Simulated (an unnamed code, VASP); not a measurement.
# Cross-check of MoSe2 (monolayer MoSe2) between VASP and the unnamed code, part 2 of 2

One calculation is typed for both programs; each brings its own data sets. How far apart do they land? The structure shown is the start of the unnamed-code relaxation below; VASP solves that cell, so the two are compared at the walk's first step.

VASP 6.6.1 and the unnamed code.

So far. Step 4 (Comparison): The forces differ by 18 meV/Å r.m.s., which is 18.0 % of the r.m.s. force of 0.101 eV/Å (both taken over all components). Where the cell holds vacuum, a pressure given here is an average over it and none of the material.

### Step 7. VASP: single point, PBEsol, start cell

Level of this step: PBEsol, no spin polarisation; plane waves and PAW (Mo_sv, Se) (VASP).

The same cell, functional, mesh and smearing now go to VASP, with its own data sets.

INCAR reads:

```
SYSTEM = MoSe2
PREC = Accurate
ENCUT = 400
EDIFF = 1E-06
NELM = 120
ISMEAR = -1
SIGMA = 0.02
LREAL = .FALSE.
ALGO = Normal
GGA = PS
NBANDS = 19
LASPH = .TRUE.
LORBIT = 11
LWAVE = .FALSE.
LCHARG = .FALSE.
ISIF = 2
GGA_COMPAT = .FALSE.
EFERMI = MIDGAP
KPAR = 2
```

POSCAR reads:

```
MoSe2
1.0
    3.2890000000      0.0000000000      0.0000000000
   -1.6445000000      2.8483580000      0.0000000000
    0.0000000000      0.0000000000     20.0000000000
Mo Se
1 2
Direct
    0.3333332748      0.6666665496      0.5000000000
    0.6666667252      0.3333334504      0.5834500000
    0.6666667252      0.3333334504      0.4165500000
```

KPOINTS reads:

```
Automatic mesh
0
Gamma
12 12 1
0 0 0
```

PAW data sets: Mo_sv and Se (PBE family, release 64).

On the command line:

```sh
mpirun -np 2 vasp_std
```

Numbers of over 12 decimals in the logs are rounded to 6 here.

Output:

```text
[banner, memory and clock lines left out]
running    2 mpi-ranks, on    1 nodes
[...]
|                                                                             |
|               ----> ADVICE to this user running VASP <----                  |
|                                                                             |
|     You enforced a specific xc type in the INCAR file but a different       |
|     [... a line on the potential file left out ...]
|     I HOPE YOU KNOW WHAT YOU ARE DOING!                                     |
|                                                                             |

 LDA part: xc-table for (Slater+PW92), standard interpolation
 POSCAR, INCAR and KPOINTS ok, starting setup
[...]
entering main loop
       N       E                     dE             d eps       ncg     rms          rms(c)
DAV:   1     0.123799609898E+03    0.12380E+03   -0.12385E+04  1010   0.889E+02
DAV:   2    -0.136177853691E+02   -0.13742E+03   -0.13408E+03   960   0.209E+02
DAV:   3    -0.225890617831E+02   -0.89713E+01   -0.89061E+01   978   0.475E+01
DAV:   4    -0.226962087692E+02   -0.10715E+00   -0.10697E+00   894   0.550E+00
[...]
DAV:  20    -0.215841528612E+02   -0.71944E-05   -0.28769E-07   719   0.160E-03    0.642E-04
DAV:  21    -0.215841547734E+02   -0.19122E-05   -0.45110E-08   572   0.819E-04    0.149E-04
DAV:  22    -0.215841554751E+02   -0.70168E-06   -0.29259E-08   548   0.423E-04
   1 F= -.21584155E+02 E0= -.21584155E+02  d E =-.508045E-18
```

Hardware: 2 MPI ranks of Intel Xeon Platinum 8488C (Sapphire Rapids), shared host.

OUTCAR, selected parts (step 7):

```text
  Total       -0.8026122     -0.8026125     -0.7151960      0.0000000     -0.0000000      0.0000000
  in kB       -6.8632199     -6.8632220     -6.1157146      0.0000000     -0.0000000      0.0000000
  external PRESSURE =      -6.6140522 kB  Pullay stress =       0.0000000 kB

 POSITION                                       TOTAL-FORCE (eV/Angst)
 -----------------------------------------------------------------------------------
     -0.00000      1.89890     10.00000        -0.000000      0.000000      0.000000
      1.64450      0.94945     11.66900         0.000000     -0.000000     -0.179730
      1.64450      0.94945      8.33100         0.000000     -0.000000      0.179730
 -----------------------------------------------------------------------------------
    total drift:                                0.000000      0.000416      0.000000

  FREE ENERGIE OF THE ION-ELECTRON SYSTEM (eV)
  ---------------------------------------------------
  free  energy   TOTEN  =       -21.5841554751 eV

  energy  without entropy=      -21.5841554751  energy(sigma->0) =      -21.58415548

[... 2 parts as in an earlier step ...]

[... 1 further part left out ...]
[key lines of the parts left out:]
E-fermi :  -0.9421
```

### Step 8. Side by side

What differs besides the data sets and the points named for the pairs above, as far as they apply: the data sets hold 46 valence electrons in the unnamed code (on its default PAW (the set named soft_2) files) and 26 in VASP; the unnamed code makes its cores anew for this functional, VASP keeps those of its PBE data sets. Total energies have different zeros and are not compared.

Forces (eV/Å; atoms numbered as in POSCAR):

```
atom       unnamed x, y, z          VASP x, y, z
 Mo1   0.000, 0.000, 0.000   0.000, 0.000, 0.000
 Se2  0.000, 0.000, -0.227  0.000, 0.000, -0.180
 Se3   0.000, 0.000, 0.227   0.000, 0.000, 0.180
```

The forces differ by 22 meV/Å r.m.s., which is 26.0 % of the r.m.s. force of 0.085 eV/Å (both taken over all components). Where the cell holds vacuum, a pressure given here is an average over it and none of the material.

### Step 9. The unnamed code: relaxation, LDA

The two programs are compared at the cell with which this relaxation starts, whose forces are those of its first step.

The structure compared here is the start of the unnamed-code relaxation; VASP solves that cell, so the two are compared at the walk's first step.

input.yaml reads:

```yaml
crystal:
  lattice:
    - [3.289, 0.0, 0.0]
    - [-1.6445, 2.848357553, 0.0]
    - [0.0, 0.0, 20.0]
  atoms:
    - { symbol: Mo, position: [0.3333333333, 0.6666666667, 0.5] }
    - { symbol: Se, position: [0.6666666667, 0.3333333333, 0.58345] }
    - { symbol: Se, position: [0.6666666667, 0.3333333333, 0.41655] }
hamiltonian:
  xc: lda
kpoints:
  mp_grid: { grid: [12, 12, 1] }
scf:
  occupations: { method: fermi_dirac, width: 0.02 }
  convergence: { dr2_threshold: 1.0e-09 }
relax:
  cell: { fix: [c, alpha, beta] }
  f_tol: 0.003
  max_steps: 40
```

On the command line:

```sh
dft run input.yaml --threads 2 --pin off --max-ram 4096MiB --backend cpu --events-out ev --progress --plain --runs-dir out
```

Output:

```text
[...]
Crystal: 3 atoms, lattice volume = 187.365 Å³
Basis set: ecut = 420 eV, 3727 PW (Γ)
Bands: 28, of which v1, the nominal top of the filled ones, is band 23 counted from 1 (22 counted from 0)
Symmetry: 12 space group operations
[...]
k-points: 19 of 144 (time reversal used)
[...]
0.000000       0.000000       0.003489
  P = ⅓ Tr σ = -0.0013 GPa (-0.013 kbar)
--- Relaxed structure (5 steps of the walk, 5 accepted, 1 SCFs on fresh bases) ---
[...]
cell:  # Å, volume = 182.3188 Å³
    - [3.244408, 0, 0.0]
    - [-1.622204, 2.809740, 0.0]
    - [0.0, 0.0, 20.0]
  atoms:
    - { symbol: Mo, position: [0.333333, 0.666667, 0.500000] }
    - { symbol: Se, position: [0.666667, 0.333333, 0.582788] }
    - { symbol: Se, position: [0.666667, 0.333333, 0.417212] }
[key lines of the parts left out:]
SCF converged after 5 iterations
Free energy (F): -15611.435900 eV
Fermi energy:    0.986730 eV
```

Elapsed: 20 s, on 2 threads of Arm Neoverse V1, shared host; peak memory 0.41 GiB.

### Step 10. VASP: single point, LDA, start cell

The same cell, functional (in two slightly different forms), mesh and smearing now go to VASP, with its own data sets.

INCAR: that of step 7 with these lines changed.

```diff
@@ -9,3 +9,3 @@
 ALGO = Normal
-GGA = PS
+GGA = CA
 NBANDS = 19
```

POSCAR is that of step 7.

KPOINTS is that of step 7.

Potentials, in the order of the species: Mo_sv and Se (LDA family, release 64).

On the command line:

```sh
mpirun -np 2 vasp_std
```

Output:

```text
[banner, memory and clock lines left out]
running    2 mpi-ranks, on    1 nodes
[...]
LDA part: xc-table for (Slater(with rela. corr.)+CA(PZ))
 , standard interpolation
 POSCAR, INCAR and KPOINTS ok, starting setup
[...]
entering main loop
       N       E                     dE             d eps       ncg     rms          rms(c)
DAV:   1     0.127652345369E+03    0.12765E+03   -0.12336E+04  1002   0.889E+02
DAV:   2    -0.147401981618E+02   -0.14239E+03   -0.13887E+03   954   0.217E+02
DAV:   3    -0.234442110828E+02   -0.87040E+01   -0.86241E+01   919   0.483E+01
DAV:   4    -0.235736540896E+02   -0.12944E+00   -0.12921E+00   892   0.617E+00
[...]
DAV:  20    -0.224862568493E+02   -0.44708E-05   -0.15548E-07   664   0.118E-03    0.634E-04
DAV:  21    -0.224862589119E+02   -0.20626E-05   -0.64624E-08   596   0.937E-04    0.143E-04
DAV:  22    -0.224862593262E+02   -0.41428E-06   -0.12255E-08   480   0.350E-04
   1 F= -.22486259E+02 E0= -.22486259E+02  d E =-.542936E-18
```

From OUTCAR (step 10):

```text
  Total       -1.6297722     -1.6297727     -1.4903478      0.0000000      0.0000000      0.0000000
  in kB      -13.9363501    -13.9363545    -12.7441177      0.0000000      0.0000000      0.0000000
  external PRESSURE =     -13.5389407 kB  Pullay stress =       0.0000000 kB

 POSITION                                       TOTAL-FORCE (eV/Angst)
 -----------------------------------------------------------------------------------
     -0.00000      1.89890     10.00000         0.000000     -0.000000      0.000000
      1.64450      0.94945     11.66900        -0.000000     -0.000000     -0.417803
      1.64450      0.94945      8.33100         0.000000      0.000000      0.417803
 -----------------------------------------------------------------------------------
    total drift:                               -0.000000      0.000396      0.000000

  FREE ENERGIE OF THE ION-ELECTRON SYSTEM (eV)
  ---------------------------------------------------
  free  energy   TOTEN  =       -22.4862593262 eV

  energy  without entropy=      -22.4862593262  energy(sigma->0) =      -22.48625933

[... 2 parts as in an earlier step ...]

[... 1 further part left out ...]
[key lines of the parts left out:]
E-fermi :  -1.0647
```

### Step 11. Differences

What differs besides the data sets and the points named for the pairs above, as far as they apply: the two LDA forms differ slightly; the data sets hold 46 valence electrons in the unnamed code (on its default PAW (the set named soft_2) files) and 26 in VASP; VASP's log shows a relativistic correction to its local exchange, the unnamed code's none. Total energies have different zeros and are not compared.

Forces (eV/Å; atoms numbered as in POSCAR):

```
atom       unnamed x, y, z          VASP x, y, z
 Mo1   0.000, 0.000, 0.000   0.000, 0.000, 0.000
 Se2  0.000, 0.000, -0.490  0.000, 0.000, -0.418
 Se3   0.000, 0.000, 0.490   0.000, 0.000, 0.418
```

The forces differ by 34 meV/Å r.m.s., which is 17.3 % of the r.m.s. force of 0.197 eV/Å (both taken over all components). Where the cell holds vacuum, a pressure given here is an average over it and none of the material.

### Step 12. Results

- r.m.s. force difference (single point, PBE, start cell): 18 meV/Å
- r.m.s. force difference (single point, PBEsol, start cell): 22 meV/Å
- r.m.s. force difference (single point, LDA, start cell): 34 meV/Å

The r.m.s. force difference is 34 meV/Å (single point, LDA, start cell), beyond the 12 meV/Å picked in this series as the mark of a large difference. The data sets hold unlike numbers of valence electrons (46 in the unnamed code and 26 in VASP), so part of the differences may come from the potentials. For single point, PBE, start cell, no further run moves any of the tabulated differences by more than a quarter of its size. What causes the difference of the single point, PBEsol, start cell pair stays open here. What causes the difference of the single point, LDA, start cell pair stays open here. 3 further pairs of this series are not shown here. Such differences can come from data sets, numerical settings and the points named under the comparisons, not from the functional's error against experiment.

[Lines on the potential files, build, host, timing and source positions are cut from VASP's logs without a mark.]

[Logs are printed without paths, hosts, clocks, repeated set-up lines and the standing remarks that a program may print on its own settings, such as how far it seeks lower states.]

[Hosts, paths, dates, database ids (printed as entryN), source tags and the programs' standing remarks are cut or masked in the printed files.]

[VASP runs that did not converge can be left out without a line of their own.]
